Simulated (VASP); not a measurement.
Crystal: TbO.

```xyz
4
Lattice="2.7838 0.0000 0.0000 0.0000 2.7838 0.0000 0.0000 0.0000 5.5677" Properties=species:S:1:pos:R:3 pbc="T T T"
Tb    0.0000    0.0000    0.0000
Tb    0.0000    0.0000    2.7838
O     1.3919    1.3919    1.3919
O     1.3919    1.3919    4.1758
```

The cell comes from a database or a generator and needn't be the stable form of this composition.

Base run:

```yaml
Program: VASP 6.6.1
Functional: PBEsol
Potentials_or_basis: VASP PAW PBE potentials, release 64 (Tb, O)
Cutoff: 520 eV
k_mesh: 7 × 7 × 4
Occupations: gaussian, width 0.05 eV
Spin: collinear spin, antiferromagnetic start
Starting_moments: "[6.0, -6.0, 0.0, 0.0] μB"
Hubbard_terms: Tb f U = 3 eV
```

Its results: band gap on the k mesh none (metal or under the smearing width); pressure 39.1 GPa; net moment 0.00 μB per cell; site moments Tb +5.49, -5.49; O +0.00 μB.

Question: The run is repeated on the same cell with these changes: hubbard terms from Tb f U = 3 eV to Tb f U = 4 eV; further incar settings from ALGO = Normal; EDIFF = 1e-06 to ALGO = Normal; EDIFF = 1e-07; NBANDS = 37. What comes out?

Answer: Band gap on the k mesh none (metal or under the smearing width); pressure 39.5 GPa; net moment 0.00 μB per cell; site moments Tb +5.47, -5.47; O +0.00 μB.

Caveats: the magnetic or orbital state may not be the lowest; the pressure on the cell as given is tens of GPa; the PAW data sets were made with another functional, which shifts forces and pressure a little; spin-orbit coupling is left out, which moves the levels of the heavy elements.

Time and hardware: of two timed runs behind this (PBEsol+U single point; inputs of 4 atoms), the shorter needed 3.5 min of wall time and the longer 6 min, on one MPI rank of Intel Xeon 6975P-C (Granite Rapids). Launch command: `mpirun -np 1 vasp_std > vasp.out`. The hosts were shared with other jobs, which can slow a run.
